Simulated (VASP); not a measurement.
VASP runs on AlAs (space group F-43m) share one base input (PBE GGA, plane waves, VASP's PBE PAW potentials (set 64)) and change the settings named in each case.

### INCAR
```
# general
SYSTEM  = AlAs
PREC    = Accurate
ENCUT   = 300
LREAL   = .FALSE.
LASPH   = .TRUE.

# electronic loop
EDIFF   = 1E-6
NELM    = 100
ALGO    = Normal
LMAXMIX = 4

# smearing
ISMEAR  = 0
SIGMA   = 0.01

# functional
GGA     = PE

# ions
ISIF    = 2

# output
LWAVE   = .FALSE.
LCHARG  = .FALSE.
```

File KPOINTS:
```
Regular mesh
0
Gamma
10 10 10
0 0 0
```

**POSCAR**
```
AlAs
1
    0.0000000000     2.8271160000     2.8271160000
    2.8271160000     0.0000000000     2.8271160000
    2.8271160000     2.8271160000     0.0000000000
Al As
1 1
Direct
  0.0000000000   0.0000000000   0.0000000000
  0.7500000000   0.7500000000   0.7500000000
```

POTCAR, in this order: Al As (PBE.64 set). Program: vasp_std.

| change | E(σ→0) (eV/atom) | pressure (GPa) | gap on the mesh (eV) |
|---|---|---|---|
| base run | -4.6840 | 3.03 | 1.43 |
| GGA = PS | -5.0298 | 1.06 | 1.31 |
| GGA_COMPAT = .FALSE., LNONCOLLINEAR = .TRUE., LSORBIT = .TRUE., MAGMOM = 0.0 0.0 0.0 0.0 0.0 0.0, program vasp_ncl | -4.6896 | 3.05 | 1.33 |
| KPOINTS 2×2×2 Γ-centred mesh | -3.6881 | 8.30 | 1.26 |
 Energies of different potentials or functionals have different zeros.

The structure comes from a computed database's AlAs entry; how it stands against other phases isn't given here. The cell was not relaxed at this level, and it may have been scaled.
